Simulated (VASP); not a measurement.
Rb2Pd:

```
Rb Pd
1.0
     4.26620    0.00000    0.00000
    -2.13310    3.69464    0.00000
     0.00000    0.00000    5.95426
Rb Pd
2 1
Direct
  0.00000 0.00000 0.54994
  0.66667 0.33333 0.41241
  0.66667 0.33333 0.96731
```

The cell was built by a generator and needn't be a form met in nature.

| Quantity | Value |
| --- | --- |
| Program | VASP 6.6.1 |
| Task | relaxation of cell and atoms |
| Functional | PBE |
| Potentials or basis | VASP PAW PBE potentials, release 64 (Rb_sv, Pd) |
| Cutoff | 600 eV |
| k mesh | 7 × 7 × 5 |
| Occupations | methfessel-paxton, width 0.1 eV |
| Spin | no spin polarisation |

At the start: pressure 15.0 GPa; volume 31.28 Å³/atom.

Where does the relaxation end?

Over 36 steps the energy falls by 1655.6 meV/atom and the volume is 63.34 Å³/atom (+102.5 %); space group P-6m2 (No. 187, to 0.05 Å).

Step by step:
| step | energy change (eV) | largest force (eV/Å) | pressure (GPa) | volume (Å³) |
| --- | --- | --- | --- | --- |
| 1 | 0.0000 | 3.1587 | 14.99 | 93.85 |
| 2 | -3.0526 | 1.4598 | 2.43 | 138.45 |
| 3 | -3.4805 | 1.1291 | 1.07 | 159.14 |
| 4 | -3.8205 | 1.1506 | -0.05 | 205.57 |
| 5 | -3.8445 | 1.1583 | -0.18 | 218.78 |
| 6 | -3.8495 | 1.1612 | -0.24 | 226.13 |
| 7 | -3.9802 | 1.0086 | -0.30 | 223.81 |
| 8 | -4.2733 | 0.6167 | -0.22 | 216.74 |
| 9 | -3.7942 | 2.9594 | 1.72 | 202.20 |
| 10 | -4.3032 | 0.5922 | -0.11 | 214.42 |
| 11 | -4.3067 | 0.8102 | 0.38 | 208.64 |
| 12 | -4.3356 | 0.5543 | 0.07 | 211.68 |
| 13 | -4.4610 | 0.5869 | -0.17 | 212.27 |
| 14 | -4.6548 | 0.5181 | -0.41 | 211.86 |
| 15 | -4.6556 | 0.0996 | -0.20 | 203.47 |
| 16 | -4.7344 | 0.3417 | -0.37 | 209.85 |
| 17 | -4.8379 | 0.3959 | 0.05 | 190.27 |
| 18 | -4.8505 | 0.4163 | 0.39 | 179.33 |
| 19 | -4.9220 | 0.2149 | 0.00 | 186.68 |
| 20 | -4.9257 | 0.1903 | -0.10 | 189.14 |
| 21 | -4.9417 | 0.1574 | 0.19 | 184.58 |
| 22 | -4.9422 | 0.1654 | 0.15 | 185.17 |
| 23 | -4.9546 | 0.1123 | 0.00 | 190.69 |
| 24 | -4.9552 | 0.1058 | -0.03 | 192.28 |
| 25 | -4.9614 | 0.0755 | -0.06 | 191.58 |
| 26 | -4.9626 | 0.0567 | -0.07 | 191.12 |
| 27 | -4.9657 | 0.0246 | 0.07 | 187.27 |
| 28 | -4.9657 | 0.0255 | 0.06 | 187.33 |
| 29 | -4.9667 | 0.0118 | 0.03 | 189.07 |
| 30 | -4.9668 | 0.0129 | 0.00 | 190.09 |
| 31 | -4.9668 | 0.0126 | 0.00 | 189.93 |
| 32 | -4.9668 | 0.0123 | 0.00 | 189.87 |
| 33 | -4.9667 | 0.0116 | 0.01 | 189.47 |
| 34 | -4.9668 | 0.0123 | 0.00 | 189.78 |
| 35 | -4.9668 | 0.0123 | 0.00 | 189.82 |
| 36 | -4.9668 | 0.0073 | -0.01 | 190.01 |

Final structure:
```cif
data_structure
_symmetry_space_group_name_H-M 'P 1'
_symmetry_Int_Tables_number 1
_cell_length_a 5.8398
_cell_length_b 5.8398
_cell_length_c 6.4334
_cell_angle_alpha 90.000
_cell_angle_beta 90.000
_cell_angle_gamma 120.000
_cell_volume 190.01
loop_
_atom_site_label
_atom_site_type_symbol
_atom_site_fract_x
_atom_site_fract_y
_atom_site_fract_z
_atom_site_occupancy
Rb1 Rb 0.00000 0.00000 0.81094 1
Rb2 Rb 0.66667 0.33333 0.30977 1
Pd1 Pd 0.66667 0.33333 0.80896 1
```

Caveat: the volume moved by over 15 % at a fixed basis, so the end points are rough.

The PBE cell relaxation behind this (3 atoms in its input) took 18 min of wall time on one MPI rank of AMD EPYC 9R45 (Zen 5). Command: `mpirun -np 1 vasp_std > vasp.out`. The host was shared, so the time is rough.
